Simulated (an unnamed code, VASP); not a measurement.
# SnS (honeycomb SnS, 1 layer) in two plane-wave programs, part 2 of 2

Aim: how closely do two programs agree when they are given the same cell, functional and k mesh? The structure shown is the end of the unnamed-code relaxation below.

VASP 6.6.1 and the unnamed code.

So far: The starting structure; the unnamed code: relaxation, PBE.

## (3) VASP: single point, PBE

Level of this step: PBE; plane waves and PAW (S, Sn_d) (VASP).

The same cell, functional, mesh and smearing now go to VASP, with its own data sets.

Lines of VASP's logs that name or quote its potential files are left out.

Input file INCAR:

```
SYSTEM = SnS
PREC = Accurate
ENCUT = 500
EDIFF = 1E-06
NELM = 120
ISMEAR = -1
SIGMA = 0.05
LREAL = .FALSE.
ALGO = Normal
GGA = PE
NBANDS = 16
LORBIT = 11
LWAVE = .FALSE.
LCHARG = .FALSE.
ISIF = 2
LDIPOL = .TRUE.
IDIPOL = 3
DIPOL = 0.5 0.5 0.5
LVHAR = .TRUE.
LASPH = .TRUE.
GGA_COMPAT = .FALSE.
EFERMI = MIDGAP
NELMDL = -8
```

Input file POSCAR:

```
SnS
1.0
    3.7596045194      0.0000000000      0.0000000000
   -1.8798022597      3.2559130220      0.0000000000
    0.0000000000      0.0000000000     16.4600000000
S Sn
1 1
Direct
    0.6666666667      0.3333333333      0.4557883720
    0.3333333333      0.6666666667      0.5442116280
```

Input file KPOINTS:

```
Automatic mesh
0
Gamma
12 12 1
0 0 0
```

Potentials, in the order of the species: S and Sn_d (PBE family, release 64).

Started as:

```
mpirun -np 1 vasp_std
```

Numbers of over 12 decimals in the logs are rounded to 6 here.

The log of the run:

```text
[banner, memory and clock lines left out]
running    1 mpi-ranks, on    1 nodes
 distrk:  each k-point on    1 cores,    1 groups
 distr:  one band on    1 cores,    1 groups

 POSCAR found type information on POSCAR S Sn
 POSCAR found :  2 types and       2 ions
 LDA part: xc-table for (Slater+PW92), standard interpolation
 POSCAR, INCAR and KPOINTS ok, starting setup
 FFT: planning ... GRIDC
 FFT: planning ... GRID_SOFT
 FFT: planning ... GRID
 WAVECAR not read
 entering main loop
       N       E                     dE             d eps       ncg     rms          rms(c)
DAV:   1     0.129804407438E+03    0.12980E+03   -0.87785E+03   648   0.100E+03
DAV:   2     0.591877617490E+01   -0.12389E+03   -0.12130E+03   720   0.233E+02
DAV:   3    -0.860995818798E+01   -0.14529E+02   -0.14448E+02   816   0.890E+01
DAV:   4    -0.902741397838E+01   -0.41746E+00   -0.41738E+00   736   0.184E+01
DAV:   5    -0.904218519868E+01   -0.14771E-01   -0.14771E-01   944   0.334E+00
DAV:   6    -0.904268074141E+01   -0.49554E-03   -0.49554E-03   784   0.506E-01
DAV:   7    -0.904272822423E+01   -0.47483E-04   -0.47483E-04   992   0.134E-01
DAV:   8    -0.904272844387E+01   -0.21965E-06   -0.21964E-06   696   0.102E-02    0.565E+00
DAV:   9    -0.862839055490E+01    0.41434E+00   -0.19325E+00   952   0.765E+00    0.433E+00
DAV:  10    -0.862371552542E+01    0.46750E-02   -0.18508E-01   704   0.229E+00    0.192E+00
DAV:  11    -0.862283126118E+01    0.88426E-03   -0.24340E-02   808   0.105E+00    0.294E-01
DAV:  12    -0.862241380857E+01    0.41745E-03   -0.39375E-03   856   0.377E-01    0.163E-01
DAV:  13    -0.862236987150E+01    0.43937E-04   -0.81117E-04   752   0.161E-01    0.702E-02
DAV:  14    -0.862234189368E+01    0.27978E-04   -0.14627E-04   792   0.739E-02    0.183E-02
DAV:  15    -0.862232465452E+01    0.17239E-04   -0.42184E-05   768   0.308E-02    0.114E-02
DAV:  16    -0.862233589531E+01   -0.11241E-04   -0.22587E-05   704   0.169E-02    0.546E-03
DAV:  17    -0.862235508705E+01   -0.19192E-04   -0.20444E-05   656   0.130E-02    0.104E-02
DAV:  18    -0.862238774196E+01   -0.32655E-04   -0.31648E-06   584   0.723E-03    0.296E-03
DAV:  19    -0.862240552397E+01   -0.17782E-04   -0.10383E-06   568   0.492E-03    0.215E-03
DAV:  20    -0.862242272473E+01   -0.17201E-04   -0.12276E-06   576   0.292E-03    0.114E-03
DAV:  21    -0.862242690437E+01   -0.41796E-05   -0.15051E-07   616   0.122E-03    0.423E-04
DAV:  22    -0.862243270357E+01   -0.57992E-05   -0.35955E-07   520   0.123E-03    0.518E-04
DAV:  23    -0.862243401880E+01   -0.13152E-05   -0.44288E-08   568   0.659E-04    0.226E-04
DAV:  24    -0.862243495597E+01   -0.93717E-06   -0.55637E-08   480   0.522E-04
   1 F= -.86224350E+01 E0= -.86224350E+01  d E =-.509698E-10
```

Hardware: 1 MPI rank of Intel Xeon Platinum 8375C at 2.90GHz (Ice Lake), shared host.

Parts of OUTCAR (step 3):

```text
ion  position               nearest neighbor table
   1  0.667  0.333  0.456-   2 2.61   2 2.61   2 2.61
   2  0.333  0.667  0.544-   1 2.61   1 2.61   1 2.61

  LATTYP: Found a hexagonal cell.
 ALAT       =     3.7596045194
 C/A-ratio  =     4.3781200696

 Subroutine GETGRP returns: Found  6 space group operations
 (whereof  6 operations were pure point group operations)

The static configuration has the point symmetry C_3v.

 Found     19 irreducible k-points:

   k-points           NKPTS =     19   k-points in BZ     NKDIM =     19   number of bands    NBANDS=     16

   dimension x,y,z NGX =    28 NGY =   28 NGZ =  120
   dimension x,y,z NGXF=    56 NGYF=   56 NGZF=  240

   ENCUT  =  500.0 eV  36.75 Ry    6.06 a.u.   6.85  6.85 30.01*2*pi/ulx,y,z

   NELECT =      20.0000    total number of electrons

 k-points in reciprocal lattice and weights: Automatic mesh
   0.00000000  0.00000000  0.00000000       0.007
   0.08333333 -0.00000000  0.00000000       0.042
   0.16666667 -0.00000000  0.00000000       0.042
   0.25000000 -0.00000000  0.00000000       0.042
   0.33333333 -0.00000000  0.00000000       0.042
   0.41666667 -0.00000000  0.00000000       0.042
   0.50000000 -0.00000000  0.00000000       0.021
   0.08333333  0.08333333  0.00000000       0.042
   0.16666667  0.08333333  0.00000000       0.083
[...]
0.33333333  0.25000000  0.00000000       0.083
   0.33333333  0.33333333  0.00000000       0.014

 dipolmoment           0.000000      0.000000     -0.076706 electrons x Angstroem

 average (electrostatic) potential at core
       1 -93.7931       2-109.2474

 E-fermi :  -2.1838

 k-point     1 :       0.0000    0.0000    0.0000
  band No.  band energies     occupation
    ...
      6     -15.9011      2.00000
      7      -8.9065      2.00000
      8      -3.8729      2.00000
      9      -3.8729      2.00000
     10      -3.6081      2.00000
     11      -0.6531      0.00000
     12       1.9107      0.00000
     13       2.0580      0.00000
     14       2.0580      0.00000
     15       2.8396      0.00000
    ...

 k-point     2 :       0.0833   -0.0000    0.0000
  band No.  band energies     occupation
    ...
      6     -15.8379      2.00000
      7      -8.8787      2.00000
      8      -4.2947      2.00000
      9      -3.9582      2.00000
     10      -3.5381      2.00000
     11      -0.3323      0.00000
     12       1.6765      0.00000
     13       2.0320      0.00000
     14       2.1190      0.00000
     15       2.9472      0.00000
    ...

 k-point     3 :       0.1667   -0.0000    0.0000
  band No.  band energies     occupation
    ...
      6     -15.6557      2.00000
      7      -8.8244      2.00000
      8      -5.0804      2.00000
      9      -4.1758      2.00000
     10      -3.4382      2.00000
     11       0.0099      0.00000
     12       1.1637      0.00000
     13       2.2255      0.00000
     14       2.3737      0.00000
     15       3.1990      0.00000
    ...

  Total       -0.0297657     -0.0297657      0.0120621      0.0000000      0.0000000      0.0000000
  in kB       -0.2366914     -0.2366914      0.0959155      0.0000000      0.0000000      0.0000000
  external PRESSURE =      -0.1258225 kB  Pullay stress =       0.0000000 kB

  energy-cutoff  :      500.00
  volume of cell :      201.49
      direct lattice vectors                 reciprocal lattice vectors
     3.759604519  0.000000000  0.000000000     0.265985423  0.153566756  0.000000000
    -1.879802260  3.255913022  0.000000000     0.000000000  0.307133512  0.000000000
     0.000000000  0.000000000 16.460000000     0.000000000  0.000000000  0.060753341

 POSITION                                       TOTAL-FORCE (eV/Angst)
 -----------------------------------------------------------------------------------
      1.87980      1.08530      7.50228        -0.000000     -0.000000     -0.018240
     -0.00000      2.17061      8.95772         0.000000      0.000000      0.018240
 -----------------------------------------------------------------------------------
    total drift:                                0.000000      0.000000     -0.000262

  FREE ENERGIE OF THE ION-ELECTRON SYSTEM (eV)
  ---------------------------------------------------
  free  energy   TOTEN  =        -8.6224349560 eV

  energy  without entropy=       -8.6224349559  energy(sigma->0) =       -8.62243496

 vacuum level on the upper side and lower side of the slab         2.159         3.293

 total charge
# of ion       s       p       d       tot
------------------------------------------
    1        1.362   2.315   0.000   3.677
    2        1.300   0.856   9.995  12.151
--------------------------------------------------
tot          2.662   3.171   9.995  15.828

[... 3 further parts left out ...]
```

## (4) Differences

Known differences besides the potentials themselves: the cutoff is 420 eV in the unnamed code and 500 eV in VASP; the unnamed code's pressure holds a Pulay correction, VASP's none. Total energies have different zeros and are not compared.

The two programs side by side:

```tsv
quantity	unnamed code	VASP	difference
pressure (GPa)	0.00	-0.01	+0.01
gap on the k mesh (eV)	2.322	2.321	+0.001
```

The largest component of a force difference here is 18 meV/Å. A gap on the mesh is an upper bound, since the band edges may lie between its points. Where the cell holds vacuum, a pressure given here is an average over it and none of the material.

## (5) What came out

```json
{"difference in gap on the k mesh (single point, PBE)": "0.0012 eV", "r.m.s. force difference (single point, PBE)": "11 meV/Å"}
```

What this shows: The r.m.s. force difference is 11 meV/Å (single point, PBE), within the 12 meV/Å picked in this series as the mark of a large difference. Such differences can come from data sets, numerical settings and the points named under the comparisons, not from the functional's error against experiment.

[Lines on the potential files, build, host, timing and source positions are cut from VASP's logs without a mark.]

[Logs are printed without paths, hosts, clocks, repeated set-up lines and the standing remarks that a program may print on its own settings, such as how far it seeks lower states.]

[Hosts, paths, dates, database ids (printed as entryN), source tags and the programs' standing remarks are cut or masked in the printed files.]

[VASP runs that did not converge can be left out without a line of their own.]
